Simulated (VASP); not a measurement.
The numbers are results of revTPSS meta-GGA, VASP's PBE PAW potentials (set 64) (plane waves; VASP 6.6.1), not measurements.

VASP ran on this input.

### KPOINTS
```
Automatic mesh
0
Gamma
10 10 10
0 0 0
```

INCAR:
```
# general
SYSTEM   =  Ca
PREC     =  Accurate
ENCUT    =  520
LREAL    =  .FALSE.
LASPH    =  .TRUE.

# electronic loop
EDIFF    =  1E-6
NELM     =  100
ALGO     =  Normal
LMIXTAU  =  .TRUE.

# smearing
ISMEAR   =  1
SIGMA    =  0.1

# functional
METAGGA  =  RTPSS

# ions
IBRION   =  2
NSW      =  60
ISIF     =  3
EDIFFG   =  -0.01

# output
LWAVE    =  .FALSE.
LCHARG   =  .FALSE.
```

POSCAR:
```
Ca
1
    0.0000000000     2.7900000000     2.7900000000
    2.7900000000     0.0000000000     2.7900000000
    2.7900000000     2.7900000000     0.0000000000
Ca
1
Direct
  0.0000000000   0.0000000000   0.0000000000
```

POTCAR, in this order: Ca_sv (PBE.64 set). Program: vasp_std.

What VASP printed:

OSZICAR:
```
       N       E                     dE             d eps       ncg     rms          rms(c)
DAV:   1     0.446476087702E+02    0.44648E+02   -0.55502E+03  1269   0.120E+03
DAV:   2    -0.173699356796E+02   -0.62018E+02   -0.61693E+02   907   0.232E+02
DAV:   3    -0.201531982147E+02   -0.27833E+01   -0.27081E+01  1660   0.831E+01
DAV:   4    -0.202664115401E+02   -0.11321E+00   -0.11235E+00  1222   0.806E+00
DAV:   5    -0.203166074620E+02   -0.50196E-01   -0.41412E-01  1492   0.286E+00    0.993E+00
DAV:   6    -0.703639930449E+00    0.19613E+02   -0.22008E+01  1249   0.267E+01    0.588E+00
DAV:   7    -0.269572899193E+01   -0.19921E+01   -0.42889E+00  1357   0.241E+01    0.519E+00
DAV:   8    -0.239553038859E+01    0.30020E+00   -0.37416E-01   922   0.944E+00    0.502E+00
DAV:   9    -0.240410758146E+01   -0.85772E-02   -0.39998E-02  1093   0.298E+00    0.499E+00
DAV:  10    -0.227348644255E+01    0.13062E+00   -0.46836E-01   855   0.859E+00    0.339E+00
DAV:  11    -0.231503222930E+01   -0.41546E-01   -0.22011E-01   860   0.609E+00    0.249E+00
DAV:  12    -0.231281818150E+01    0.22140E-02   -0.46760E-01  1093   0.785E+00    0.121E+00
DAV:  13    -0.236851960779E+01   -0.55701E-01   -0.10672E-01   859   0.446E+00    0.137E+00
DAV:  14    -0.236048747756E+01    0.80321E-02   -0.83137E-03  1420   0.666E-01    0.108E+00
DAV:  15    -0.234599344111E+01    0.14494E-01   -0.16069E-02  1285   0.109E+00    0.362E-01
DAV:  16    -0.234540321790E+01    0.59022E-03   -0.79907E-03  1316   0.746E-01    0.562E-02
DAV:  17    -0.234711746396E+01   -0.17142E-02   -0.84510E-03  1331   0.750E-01    0.134E-01
DAV:  18    -0.234837866438E+01   -0.12612E-02   -0.64359E-04  1246   0.233E-01    0.334E-02
DAV:  19    -0.234816547564E+01    0.21319E-03   -0.58164E-05   914   0.108E-01    0.455E-02
DAV:  20    -0.234848965737E+01   -0.32418E-03   -0.10030E-04   884   0.167E-01    0.833E-02
DAV:  21    -0.234835948267E+01    0.13017E-03   -0.17759E-05   940   0.467E-02    0.818E-02
DAV:  22    -0.234847186194E+01   -0.11238E-03   -0.12006E-05   889   0.501E-02    0.766E-02
DAV:  23    -0.234842949470E+01    0.42367E-04   -0.71416E-06  1318   0.182E-02    0.713E-02
DAV:  24    -0.234843245501E+01   -0.29603E-05   -0.34439E-06   966   0.219E-02    0.715E-02
DAV:  25    -0.234845811142E+01   -0.25656E-04   -0.16029E-05   963   0.410E-02    0.618E-02
DAV:  26    -0.234850071574E+01   -0.42604E-04   -0.44466E-05  1060   0.837E-02    0.468E-02
DAV:  27    -0.234852589385E+01   -0.25178E-04   -0.24326E-05  1280   0.704E-02    0.333E-02
DAV:  28    -0.234853812844E+01   -0.12235E-04   -0.13575E-05  1046   0.538E-02    0.177E-02
DAV:  29    -0.234854512623E+01   -0.69978E-05   -0.49760E-06  1152   0.312E-02    0.639E-03
DAV:  30    -0.234854823416E+01   -0.31079E-05   -0.26228E-06  1049   0.111E-02    0.523E-04
DAV:  31    -0.234854918873E+01   -0.95456E-06   -0.15153E-07   447   0.454E-03
   1 F= -.23485492E+01 E0= -.23486370E+01  d E =-.234855E+01
       N       E                     dE             d eps       ncg     rms          rms(c)
DAV:   1    -0.238105111846E+01   -0.32503E-01   -0.90448E-01  1040   0.113E+01    0.114E+00
DAV:   2    -0.234841917119E+01    0.32632E-01   -0.81614E-02  1016   0.370E+00    0.593E-01
DAV:   3    -0.234777038043E+01    0.64879E-03   -0.84392E-02   941   0.183E+00    0.269E-01
DAV:   4    -0.234993005247E+01   -0.21597E-02   -0.58509E-03  1253   0.794E-01    0.215E-01
DAV:   5    -0.234963796789E+01    0.29208E-03   -0.32621E-04  1045   0.178E-01    0.136E-01
DAV:   6    -0.235018370414E+01   -0.54574E-03   -0.34150E-04  1076   0.257E-01    0.292E-02
DAV:   7    -0.235025148949E+01   -0.67785E-04   -0.73433E-05  1126   0.121E-01    0.883E-02
DAV:   8    -0.235022805430E+01    0.23435E-04   -0.17593E-04  1386   0.103E-01    0.169E-02
DAV:   9    -0.235023378527E+01   -0.57310E-05   -0.11980E-05  1318   0.336E-02    0.456E-03
DAV:  10    -0.235023568879E+01   -0.19035E-05   -0.17338E-06   660   0.168E-02    0.207E-03
DAV:  11    -0.235023548176E+01    0.20703E-06   -0.28220E-07   438   0.675E-03
   2 F= -.23502355E+01 E0= -.23503134E+01  d E =-.168629E-02
       N       E                     dE             d eps       ncg     rms          rms(c)
DAV:   1    -0.235679573187E+01   -0.65600E-02   -0.18909E-01  1041   0.518E+00    0.524E-01
DAV:   2    -0.234997237881E+01    0.68234E-02   -0.17551E-02  1025   0.171E+00    0.275E-01
DAV:   3    -0.234987014352E+01    0.10224E-03   -0.18134E-02   925   0.830E-01    0.129E-01
DAV:   4    -0.235034852569E+01   -0.47838E-03   -0.12889E-03  1249   0.375E-01    0.103E-01
DAV:   5    -0.235026563558E+01    0.82890E-04   -0.87085E-05  1131   0.901E-02    0.595E-02
DAV:   6    -0.235038407158E+01   -0.11844E-03   -0.89755E-05  1040   0.130E-01    0.251E-02
DAV:   7    -0.235039487845E+01   -0.10807E-04   -0.11948E-05  1083   0.479E-02    0.429E-02
DAV:   8    -0.235039442627E+01    0.45218E-06   -0.51221E-05  1360   0.544E-02    0.542E-03
DAV:   9    -0.235039818393E+01   -0.37577E-05   -0.25309E-06  1150   0.180E-02    0.615E-04
DAV:  10    -0.235039829839E+01   -0.11446E-06   -0.25278E-07   439   0.731E-03
   3 F= -.23503983E+01 E0= -.23504654E+01  d E =-.184911E-02
```

**OUTCAR**
```
------------------------ aborting loop because EDIFF is reached ----------------------------------------
  FORCE on cell =-STRESS in cart. coord.  units (eV):
  Direction    XX          YY          ZZ          XY          YZ          ZX
  --------------------------------------------------------------------------------------
  Total        0.0019244      0.0019244      0.0019244      0.0000000      0.0000000     -0.0000000
  in kB        0.0730276      0.0730276      0.0730276      0.0000000      0.0000000     -0.0000000
  external PRESSURE =       0.0730276 kB  Pullay stress =       0.0000000 kB
  volume of cell :       42.22
      direct lattice vectors                 reciprocal lattice vectors
     0.000000000  2.763729595  2.763729595    -0.180914949  0.180914949  0.180914949
     2.763729595  0.000000000  2.763729595     0.180914949 -0.180914949  0.180914949
     2.763729595  2.763729595  0.000000000     0.180914949  0.180914949 -0.180914949
 POSITION                                       TOTAL-FORCE (eV/Angst)
 -----------------------------------------------------------------------------------
      0.00000      0.00000      0.00000         0.000000      0.000000      0.000000
 -----------------------------------------------------------------------------------
    total drift:                               -0.000000     -0.000000     -0.000000
  FREE ENERGIE OF THE ION-ELECTRON SYSTEM (eV)
  ---------------------------------------------------
  free  energy   TOTEN  =        -2.3503982984 eV

  energy  without entropy=       -2.3505997406  energy(sigma->0) =       -2.35046545

 reached required accuracy - stopping structural energy minimisation
```
(Selected blocks of OUTCAR.)

**CONTCAR**
```
Ca
   1.00000000000000
     0.0000000000000000    2.7637295949106204    2.7637295949106204
     2.7637295949106204    0.0000000000000000    2.7637295949106204
     2.7637295949106204    2.7637295949106204    0.0000000000000000
  Ca
     1
Direct
     0.0000000000000000    0.0000000000000000    0.0000000000000000
```

### OUTCAR
```
 val. band max:        2.0082768310   @ k =  -0.3000   0.4000   0.1000

 cond. band min:       2.0742667551   @ k =  -0.4000   0.2000   0.0000


 Fermi energy:         2.0103343993

 k-point     1 :       0.0000    0.0000    0.0000
  band No.  band energies     occupation
      1     -40.8992      2.00000
      2     -21.2600      2.00000
      3     -21.2600      2.00000
      4     -21.2600      2.00000
      5      -2.0226      2.00000
      6       4.4944      0.00000
      7       4.4944      0.00000
      8       4.4944      0.00000
      9       5.6224      0.00000

 k-point     2 :       0.1000    0.0000    0.0000
  band No.  band energies     occupation
      1     -40.8980      2.00000
      2     -21.2731      2.00000
      3     -21.2618      2.00000
      4     -21.2618      2.00000
      5      -1.8530      2.00000
      6       4.2952      0.00000
      7       4.5585      0.00000
      8       4.5585      0.00000
      9       5.5649      0.00000

 k-point     3 :       0.2000    0.0000    0.0000
  band No.  band energies     occupation
      1     -40.8947      2.00000
      2     -21.3071      2.00000
      3     -21.2665      2.00000
      4     -21.2665      2.00000
      5      -1.3605      2.00000
      6       3.8002     -0.00000
      7       4.6484      0.00000
      8       4.6484      0.00000
      9       5.5363      0.00000

 k-point     4 :       0.3000    0.0000    0.0000
  band No.  band energies     occupation
      1     -40.8908      2.00000
      2     -21.3488      2.00000
      3     -21.2723      2.00000
      4     -21.2723      2.00000
      5      -0.5976      2.00000
      6       3.1552     -0.00000
      7       4.5700      0.00000
      8       4.5700      0.00000
      9       5.7849      0.00000

 k-point     5 :       0.4000    0.0000    0.0000
  band No.  band energies     occupation
      1     -40.8876      2.00000
      2     -21.3822      2.00000
      3     -21.2770      2.00000
...
```

Energy and stress use the plane-wave basis of the starting cell.

The crystal is elemental Ca in the fcc structure, a metal in this run: the printed band edges are only the highest filled and lowest empty states on the k-mesh, not a band gap. This run relaxes it. Symmetry was kept, so distortions that lower it aren't found.
